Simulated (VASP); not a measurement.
Calculation: PBE GGA, VASP's PBE PAW potentials (set 64) (plane waves; VASP).

Input for VASP

POSCAR:
```
Zn36NO35
1
    4.9323206973    -8.5430314063     0.0000000000
    4.9323206973     8.5430314063     0.0000000000
    0.0000000000     0.0000000000    10.5847754337
Zn O N
36 35 1
Direct
  0.2239053515   0.1121637742   0.2506890099
  0.1111011606   0.2223679043   0.0014622667
  0.2215045569   0.1110487483   0.7514170197
  0.1109474470   0.2225530478   0.5002200052
  0.2238469394   0.4452797180   0.2505241455
  0.1110827005   0.5553863403   0.0010818542
  0.2220427225   0.4441419263   0.7508355348
  0.1121770638   0.5567437048   0.5014775813
  0.2221659887   0.7776687756   0.2507094632
  0.1109396358   0.8889147487   0.0015188014
  0.2222724542   0.7779088315   0.7511964753
  0.1111442035   0.8889187470   0.5011770306
  0.5548287952   0.1119569580   0.2507501268
  0.4451253040   0.2235095861   0.9993765552
  0.5560119598   0.1108667089   0.7513984494
  0.4471835138   0.2273562790   0.5027039903
  0.5560628949   0.4449509047   0.2559408071
  0.4447925278   0.5553170217   0.9991450646
  0.5560825237   0.4452168878   0.7482072566
  0.4445408458   0.5495463183   0.4992561662
  0.5546667925   0.7759125848   0.2505837284
  0.4447311143   0.8888913904   0.0014906940
  0.5554703182   0.7774308239   0.7505940167
  0.4444770555   0.8885639578   0.5012025972
  0.8887954156   0.1110392403   0.2509385165
  0.7777963089   0.2223337708   0.0015557279
  0.8886501279   0.1109537704   0.7508562950
  0.7781997417   0.2228609669   0.5001735451
  0.8884731231   0.4454385153   0.2505680401
  0.7773674443   0.5553809213   0.9989173160
  0.8890467222   0.4442457452   0.7508257520
  0.7722633001   0.5496992718   0.4993285815
  0.8881372440   0.7761212679   0.2506416706
  0.7775648163   0.8886680370   0.0013936671
  0.8888668277   0.7778313233   0.7506717835
  0.7768532120   0.8869657198   0.5005069775
  0.2232711312   0.1113937690   0.4410029908
  0.1113037295   0.2223175095   0.1913456223
  0.2217541222   0.1108936524   0.9407335441
  0.1107607917   0.2218931589   0.6899167875
  0.2205143483   0.4446744562   0.4404195540
  0.1113525414   0.5557185606   0.1906956131
  0.2216067254   0.4439622080   0.9402085353
  0.1114865795   0.5560475585   0.6907693969
  0.2228320902   0.7789392411   0.4405746218
  0.1112906721   0.8895774757   0.1914232061
  0.2223648256   0.7780639821   0.9408571791
  0.1113864309   0.8892317240   0.6902384729
  0.5546914547   0.1110623675   0.4410118658
  0.4447950491   0.2228515993   0.1882976501
  0.5557841983   0.1108503104   0.9407036463
  0.4434904803   0.2204177239   0.6921832882
  0.4443631620   0.5560021349   0.1873769875
  0.5557269944   0.4446196126   0.9377240378
  0.4433802405   0.5560264412   0.6909011681
  0.5539766900   0.7762718856   0.4409484336
  0.4449363129   0.8894088542   0.1913853179
  0.5558876403   0.7784713033   0.9400333652
  0.4444470446   0.8889904872   0.6903116613
  0.8880386869   0.1096093701   0.4407980592
  0.7776033800   0.2223960304   0.1914479802
  0.8887908640   0.1110110746   0.9406814790
  0.7776014583   0.2220077030   0.6899038192
  0.8915316550   0.4450243411   0.4404595830
  0.7787267221   0.5562089934   0.1872480401
  0.8891733962   0.4439514427   0.9401777602
  0.7796842989   0.5563283859   0.6908665281
  0.8891808691   0.7763595876   0.4410324945
  0.7776126602   0.8885343125   0.1913476520
  0.8893891243   0.7786565989   0.9400148453
  0.7776917716   0.8888066242   0.6899776810
  0.5559757046   0.4448642817   0.4398606193
```

### INCAR
```
SYSTEM = Zn36NO35
PREC = Normal
ENCUT = 400
EDIFF = 1E-6
NELM = 100
ALGO = Fast
LREAL = Auto
LASPH = .TRUE.
ISMEAR = 0
SIGMA = 0.05
GGA = PE
LMAXMIX = 4
LWAVE = .TRUE.
LCHARG = .FALSE.
NELMIN = 4
ISYM = 0
ISPIN = 2
NUPDOWN = 1
MAGMOM = 72*0.0139
LORBIT = 11
LHYPERFINE = .TRUE.
```

KPOINTS:
```
Automatic mesh
0
Gamma
1 1 1
0 0 0
```

POTCAR, in this order: Zn O N (PBE.64 set). Program: vasp_gam. Read from the step before: WAVECAR.

The resulting files:

OUTCAR:
```
 ion  position               nearest neighbor table
   1  0.224  0.112  0.251-  50 2.00  46 2.00  38 2.00  37 2.01
   2  0.111  0.222  0.001-  43 2.00  39 2.00  62 2.01  38 2.01
   3  0.222  0.111  0.751-  52 2.00  40 2.00  48 2.00  39 2.00
   4  0.111  0.223  0.500-  41 2.00  60 2.01  40 2.01  37 2.01
   5  0.224  0.445  0.251-  53 2.00  38 2.01  42 2.01  41 2.01
   6  0.111  0.555  0.001-  66 2.00  43 2.00  47 2.01  42 2.01
   7  0.222  0.444  0.751-  55 1.99  44 2.00  43 2.00  40 2.01
   8  0.112  0.557  0.501-  41 1.99  64 1.99  44 2.00  45 2.00
   9  0.222  0.778  0.251-  42 2.00  46 2.00  57 2.00  45 2.01
  10  0.111  0.889  0.002-  70 2.00  39 2.00  47 2.00  46 2.01
  11  0.222  0.778  0.751-  44 2.00  59 2.00  48 2.00  47 2.01
  12  0.111  0.889  0.501-  45 2.00  68 2.00  48 2.00  37 2.00
  13  0.555  0.112  0.251-  50 2.00  57 2.00  61 2.00  49 2.01
  14  0.445  0.224  0.999-  54 2.00  50 2.00  51 2.01  39 2.01
  15  0.556  0.111  0.751-  52 2.00  63 2.00  59 2.00  51 2.00
  16  0.447  0.227  0.503-  72 1.97  52 2.01  49 2.02  37 2.02
  17  0.556  0.445  0.256-  72 1.95  50 2.03  65 2.04  53 2.04
  18  0.445  0.555  0.999-  53 1.99  54 2.00  43 2.01  58 2.01
  19  0.556  0.445  0.748-  55 2.00  67 2.00  54 2.01  52 2.01
  20  0.445  0.550  0.499-  72 1.95  41 2.01  55 2.03  56 2.03
  21  0.555  0.776  0.251-  53 1.99  69 2.01  57 2.01  56 2.01
  22  0.445  0.889  0.001-  58 2.00  51 2.00  47 2.01  57 2.01
  23  0.555  0.777  0.751-  55 1.99  71 2.00  58 2.01  59 2.01
  24  0.444  0.889  0.501-  56 2.00  45 2.00  59 2.00  49 2.00
  25  0.889  0.111  0.251-  69 2.00  61 2.00  38 2.00  60 2.01
  26  0.778  0.222  0.002-  66 2.00  51 2.00  62 2.01  61 2.01
  27  0.889  0.111  0.751-  63 2.00  40 2.00  71 2.00  62 2.01
  28  0.778  0.223  0.500-  64 2.00  60 2.01  63 2.01  49 2.01
  29  0.888  0.445  0.251-  65 2.00  61 2.01  42 2.01  64 2.01
  30  0.777  0.555  0.999-  65 1.99  54 2.00  66 2.01  70 2.01
  31  0.889  0.444  0.751-  67 2.00  44 2.00  66 2.00  63 2.01
  32  0.772  0.550  0.499-  72 1.95  64 2.01  67 2.03  68 2.03
  33  0.888  0.776  0.251-  65 1.99  69 2.01  46 2.01  68 2.02
  34  0.778  0.889  0.001-  58 2.00  70 2.00  62 2.01  69 2.01
  35  0.889  0.778  0.751-  67 2.00  71 2.00  70 2.00  48 2.01
  36  0.777  0.887  0.501-  60 2.00  71 2.01  56 2.01  68 2.01
  37  0.223  0.111  0.441-  12 2.00   4 2.01   1 2.01  16 2.02
  38  0.111  0.222  0.191-  25 2.00   1 2.00   5 2.01   2 2.01
  39  0.222  0.111  0.941-  10 2.00   2 2.00   3 2.00  14 2.01
  40  0.111  0.222  0.690-   3 2.00  27 2.00   7 2.01   4 2.01
  41  0.221  0.445  0.440-   8 1.99   4 2.00   5 2.01  20 2.01
  42  0.111  0.556  0.191-   9 2.00  29 2.01   6 2.01   5 2.01
  43  0.222  0.444  0.940-   2 2.00   6 2.00   7 2.00  18 2.01
  44  0.111  0.556  0.691-  11 2.00   8 2.00  31 2.00   7 2.00
  45  0.223  0.779  0.441-  24 2.00  12 2.00   8 2.00   9 2.01
  46  0.111  0.890  0.191-   1 2.00   9 2.00  33 2.01  10 2.01
  47  0.222  0.778  0.941-  10 2.00  22 2.01   6 2.01  11 2.01
  48  0.111  0.889  0.690-  12 2.00   3 2.00  11 2.00  35 2.01
  49  0.555  0.111  0.441-  24 2.00  28 2.01  13 2.01  16 2.02
  50  0.445  0.223  0.188-   1 2.00  14 2.00  13 2.00  17 2.03
  51  0.556  0.111  0.941-  22 2.00  26 2.00  15 2.00  14 2.01
  52  0.443  0.220  0.692-   3 2.00  15 2.00  16 2.01  19 2.01
  53  0.444  0.556  0.187-  18 1.99  21 1.99   5 2.00  17 2.04
  54  0.556  0.445  0.938-  14 2.00  30 2.00  18 2.00  19 2.01
  55  0.443  0.556  0.691-  23 1.99   7 1.99  19 2.00  20 2.03
  56  0.554  0.776  0.441-  24 2.00  36 2.01  21 2.01  20 2.03
  57  0.445  0.889  0.191-  13 2.00   9 2.00  21 2.01  22 2.01
  58  0.556  0.778  0.940-  22 2.00  34 2.00  23 2.01  18 2.01
  59  0.444  0.889  0.690-  24 2.00  15 2.00  11 2.00  23 2.01
  60  0.888  0.110  0.441-  36 2.00   4 2.01  28 2.01  25 2.01
  61  0.778  0.222  0.191-  25 2.00  13 2.00  29 2.01  26 2.01
  62  0.889  0.111  0.941-   2 2.01  34 2.01  26 2.01  27 2.01
  63  0.778  0.222  0.690-  15 2.00  27 2.00  31 2.01  28 2.01
  64  0.892  0.445  0.440-   8 1.99  28 2.00  29 2.01  32 2.01
  65  0.779  0.556  0.187-  30 1.99  33 1.99  29 2.00  17 2.04
  66  0.889  0.444  0.940-  26 2.00   6 2.00  31 2.00  30 2.01
  67  0.780  0.556  0.691-  35 2.00  31 2.00  19 2.00  32 2.03
  68  0.889  0.776  0.441-  12 2.00  36 2.01  33 2.02  32 2.03
  69  0.778  0.889  0.191-  25 2.00  21 2.01  33 2.01  34 2.01
  70  0.889  0.779  0.940-  10 2.00  34 2.00  35 2.00  30 2.01
  71  0.778  0.889  0.690-  35 2.00  23 2.00  27 2.00  36 2.01
  72  0.556  0.445  0.440-  17 1.95  20 1.95  32 1.95  16 1.97
 Subroutine IBZKPT returns following result:
 Found      1 irreducible k-points:
...
```

**OSZICAR**
```
       N       E                     dE             d eps       ncg     rms          rms(c)
DAV:   1    -0.318814791728E+03   -0.31881E+03   -0.57764E-05  2192   0.115E-01    0.340E-02
RMM:   2    -0.318814780043E+03    0.11686E-04   -0.42193E-05  1787   0.138E-02    0.185E-02
RMM:   3    -0.318814778529E+03    0.15134E-05   -0.89448E-06  1488   0.514E-03    0.128E-02
RMM:   4    -0.318814780724E+03   -0.21943E-05   -0.50637E-06  1332   0.362E-03    0.140E-02
RMM:   5    -0.318814780997E+03   -0.27298E-06   -0.15479E-06  1078   0.195E-03
   1 F= -.31881478E+03 E0= -.31880631E+03  d E =-.169360E-01  mag=     1.0000
```

### OUTCAR
```
------------------------ aborting loop because EDIFF is reached ----------------------------------------
  FORCE on cell =-STRESS in cart. coord.  units (eV):
  Direction    XX          YY          ZZ          XY          YZ          ZX
  --------------------------------------------------------------------------------------
  Total      -22.8634095    -21.1513532    -24.0889043     -0.8890177     -0.0682483     -0.1452666
  in kB      -41.0654536    -37.9903930    -43.2665907     -1.5967834     -0.1225822     -0.2609165
  external PRESSURE =     -40.7741458 kB  Pullay stress =       0.0000000 kB
  volume of cell :      892.02
      direct lattice vectors                 reciprocal lattice vectors
     4.932320697 -8.543031406  0.000000000     0.101372159 -0.058527234  0.000000000
     4.932320697  8.543031406  0.000000000     0.101372159  0.058527234  0.000000000
     0.000000000  0.000000000 10.584775434     0.000000000  0.000000000  0.094475316
 POSITION                                       TOTAL-FORCE (eV/Angst)
 -----------------------------------------------------------------------------------
      1.65760     -0.95461      2.65349        -0.003625      0.001149     -0.000262
      1.64478      0.95056      0.01548        -0.008507      0.003200      0.005221
      1.64026     -0.94363      7.95358         0.000855     -0.002703      0.003040
      1.64493      0.95345      5.29472         0.003856      0.000631      0.002165
      3.30035      1.89171      2.65174        -0.000308      0.008856      0.000049
      3.28724      3.79570      0.01145         0.006944      0.002966      0.002689
      3.28584      1.89740      7.94743        -0.002154      0.003251      0.001916
      3.29933      3.79795      5.30803        -0.011358      0.007308     -0.000329
      4.93151      4.74568      2.65370         0.000890     -0.003038      0.003967
      4.93160      6.64627      0.01608         0.005704     -0.003242      0.000384
      4.93321      4.74682      7.95125         0.000590     -0.000059      0.011981
      4.93263      6.64455      5.30485        -0.004854      0.002427      0.003190
      3.28880     -3.78347      2.65413         0.002298     -0.005942      0.000681
      3.29792     -1.89327     10.57818        -0.011409     -0.002981     -0.008258
      3.28926     -3.80289      7.95338         0.002708     -0.000170     -0.001262
      3.32705     -1.87799      5.32101        -0.008507     -0.003008      0.009626
      4.93732     -0.94923      2.70908         0.003985     -0.000023     -0.001767
      4.93286      0.94421     10.57573        -0.002708      0.007584     -0.016147
      4.93873     -0.94713      7.91961         0.006710      0.002925     -0.010454
      4.90316      0.89707      5.28451        -0.006867      0.011094     -0.001486
      6.56284      1.89011      2.65237         0.000965     -0.000300      0.003400
      6.57785      3.79448      0.01578        -0.010806      0.013915      0.001572
      6.57430      1.89622      7.94487         0.002363      0.002217      0.005829
      6.57499      3.79385      5.30512         0.009423      0.001579      0.004190
      4.93151     -6.64440      2.65613        -0.002262     -0.003720     -0.004332
      4.93296     -4.74533      0.01647         0.005077     -0.008204      0.002674
      4.93037     -6.64388      7.94765        -0.000192     -0.002684      0.011000
      4.93755     -4.74428      5.29422        -0.000309     -0.003975     -0.000925
      6.57928     -3.78486      2.65221         0.002492     -0.004871     -0.000479
      6.57354     -1.89644     10.57332         0.010251     -0.006891     -0.005319
      6.57623     -3.79995      7.94732        -0.001239      0.000062      0.000518
      6.52034     -1.90137      5.28528         0.003987     -0.008365      0.002667
      8.20866     -0.95696      2.65299        -0.004096      0.000587     -0.002417
      8.21839      0.94916      0.01475         0.014485     -0.001794      0.003654
      8.22069     -0.94858      7.94569        -0.002556     -0.006288      0.001430
      8.20649      0.94069      5.29775        -0.005828      0.002071     -0.000758
      1.65067     -0.95577      4.66792         0.002677     -0.002986     -0.005575
      1.64553      0.94839      2.02535        -0.008209      0.001666      0.000381
      1.64073     -0.94708      9.95745         0.006573      0.000225      0.004617
      1.64076      0.94941      7.30261        -0.006010      0.011638      0.002129
      3.28092      1.91501      4.66174         0.002144      0.002613      0.000423
      3.29021      3.79623      2.01847         0.010441      0.008897     -0.000597
      3.28280      1.89959      9.95190         0.000222      0.000744      0.000694
      3.29249      3.79790      7.31164         0.001853      0.002524      0.003481
      4.94106      4.75084      4.66338         0.004090      0.000893     -0.002147
      4.93660      6.64893      2.02617         0.000402     -0.010775     -0.000924
      4.93444      4.74736      9.95876         0.000732     -0.003491     -0.000838
      4.93537      6.64516      7.30602        -0.005906     -0.008502      0.005672
      3.28371     -3.78994      4.66801         0.002892     -0.000774     -0.003021
      3.29305     -1.89607      1.99309        -0.001028     -0.000346     -0.006678
      3.28806     -3.80108      9.95714         0.003487      0.003413      0.005329
      3.27461     -1.90572      7.32660        -0.005190     -0.006076     -0.004616
      4.93412      0.95374      1.98334        -0.002192     -0.000917     -0.005349
      4.93403     -0.94919      9.92560         0.000047     -0.000469      0.003098
      4.92939      0.96234      7.31303         0.003475      0.011226     -0.001860
      6.56121      1.89907      4.66734        -0.002744     -0.001406      0.002020
      6.58142      3.79714      2.02577        -0.004982      0.007159     -0.003022
      6.58149      1.90154      9.95004         0.001716     -0.000811      0.002084
      6.57694      3.79775      7.30679        -0.004508      0.001779      0.003682
      4.92072     -6.65015      4.66575         0.001655     -0.002427     -0.004308
      4.93232     -4.74315      2.02643        -0.001684     -0.009722     -0.003717
      4.93134     -6.64460      9.95690        -0.001293      0.000419     -0.003543
      4.93039     -4.74645      7.30248         0.005873     -0.013714     -0.000845
      6.59232     -3.81453      4.66217        -0.006855     -0.000669     -0.001522
      6.58433     -1.90098      1.98198        -0.005454      0.001949     -0.000831
      6.57540     -3.80355      9.95157         0.000006     -0.000285      0.001354
      6.58964     -1.90814      7.31267         0.006792     -0.001872      0.002497
      8.21498     -0.96384      4.66823        -0.005216      0.000968     -0.004323
      8.21797      0.94761      2.02537         0.006876      0.004398     -0.003493
      8.22734     -0.94599      9.94985        -0.002663      0.000776      0.006912
      8.21970      0.94926      7.30326         0.002639      0.002191      0.003413
      4.93646     -0.94923      4.65583         0.003342     -0.001798     -0.018224
 -----------------------------------------------------------------------------------
    total drift:                               -0.024322     -0.001907      0.076532
  FREE ENERGIE OF THE ION-ELECTRON SYSTEM (eV)
  ---------------------------------------------------
  free  energy   TOTEN  =      -318.8147809966 eV

  energy  without entropy=     -318.7978449656  energy(sigma->0) =     -318.80631298

 total charge

# of ion       s       p       d       tot
------------------------------------------
    1        0.440   0.455   9.890  10.785
    2        0.441   0.455   9.892  10.788
    3        0.442   0.459   9.892  10.793
    4        0.440   0.454   9.889  10.783
    5        0.440   0.455   9.891  10.785
    6        0.441   0.455   9.892  10.788
    7        0.442   0.459   9.893  10.793
    8        0.443   0.463   9.892  10.798
    9        0.441   0.456   9.891  10.788
   10        0.441   0.455   9.892  10.787
   11        0.441   0.455   9.892  10.788
   12        0.443   0.458   9.886  10.787
...
```
(Selected blocks of OUTCAR.)

**OUTCAR**
```
 val. band max:        1.1358605207   @ k =   0.0000   0.0000   0.0000

 cond. band min:       1.2072962168   @ k =   0.0000   0.0000   0.0000


 Fermi energy:         1.3346606972

 spin component 1

 k-point     1 :       0.0000    0.0000    0.0000
  band No.  band energies     occupation
      1     -16.8828      1.00000
      2     -16.5747      1.00000
      3     -16.5554      1.00000
      4     -16.4876      1.00000
      5     -16.4788      1.00000
      6     -16.4630      1.00000
      7     -16.4557      1.00000
      8     -16.4394      1.00000
      9     -16.3780      1.00000
     10     -16.2979      1.00000
     11     -16.2963      1.00000
     12     -16.2696      1.00000
     13     -16.2690      1.00000
     14     -16.2685      1.00000
     15     -16.2680      1.00000
     16     -16.2651      1.00000
     17     -16.2615      1.00000
     18     -16.2485      1.00000
     19     -16.2275      1.00000
     20     -16.2207      1.00000
     21     -16.2098      1.00000
     22     -16.1968      1.00000
     23     -16.1634      1.00000
     24     -16.1102      1.00000
     25     -16.1092      1.00000
     26     -16.0878      1.00000
     27     -16.0858      1.00000
     28     -16.0841      1.00000
     29     -16.0786      1.00000
     30     -16.0781      1.00000
     31     -16.0747      1.00000
     32     -16.0710      1.00000
     33     -16.0681      1.00000
     34     -16.0518      1.00000
     35     -16.0315      1.00000
     36     -12.1517      1.00000
     37      -5.0195      1.00000
     38      -5.0032      1.00000
     39      -5.0010      1.00000
     40      -5.0001      1.00000
     41      -4.9990      1.00000
     42      -4.9982      1.00000
     43      -4.9867      1.00000
     44      -4.9780      1.00000
     45      -4.9731      1.00000
     46      -4.9713      1.00000
     47      -4.9640      1.00000
     48      -4.9560      1.00000
     49      -4.9154      1.00000
...
```

At this cut-off the stress carries a Pulay error, which pulls relaxed volumes low.  The supercell is sampled at Γ alone, which is coarse: total energies, pressure and levels can be off, energies of defects by several tenths of an eV.

The cell is a supercell with a defect, built from ZnO (wurtzite): N_O.
